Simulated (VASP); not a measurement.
Elastic constants (GPa) of a crystal from VASP with r2SCAN meta-GGA, VASP's PBE PAW potentials (set 64):

|  | xx | yy | zz | yz | xz | xy |
|---|---|---|---|---|---|---|
| xx | 664.6 | 51.4 | 51.4 | 0.0 | 0.0 | 0.0 |
| yy | 51.4 | 664.6 | 51.4 | 0.0 | 0.0 | 0.0 |
| zz | 51.4 | 51.4 | 664.6 | 0.0 | 0.0 | 0.0 |
| yz | 0.0 | 0.0 | 0.0 | 74.4 | 0.0 | 0.0 |
| xz | 0.0 | 0.0 | 0.0 | 0.0 | 74.4 | 0.0 |
| xy | 0.0 | 0.0 | 0.0 | 0.0 | 0.0 | 74.4 |

Work out the Voigt, Reuss and Hill moduli, Young's modulus and Poisson's ratio.

All eigenvalues are positive (smallest 74.4 GPa), so the crystal is stable. K_V = (C11+C22+C33+2(C12+C13+C23))/9 = (1993.8 + 2×154.2)/9 = 255.8 GPa; G_V = (1993.8 − 154.2 + 3×223.2)/15 = 167.3 GPa. From the compliances, K_R = 255.8 GPa and G_R = 106.7 GPa. Hill: K = 255.8 GPa, G = 137.0 GPa, E = 9KG/(3K+G) = 348.8 GPa, ν = (3K−2G)/(2(3K+G)) = 0.273. K/G = 1.87, above Pugh's 1.75; universal anisotropy A^U = 2.84.

With a density of 6.97 g/cm³, what are the mean sound speeds?

v_l = √((K+4G/3)/ρ) = 7.93 km/s and v_t = √(G/ρ) = 4.43 km/s. The crystal is WO₃ (space group Pm-3m), cubic.

The structure comes from a computed database's WO3 entry (Pm-3m); how it stands against other phases isn't given here. It was relaxed first.
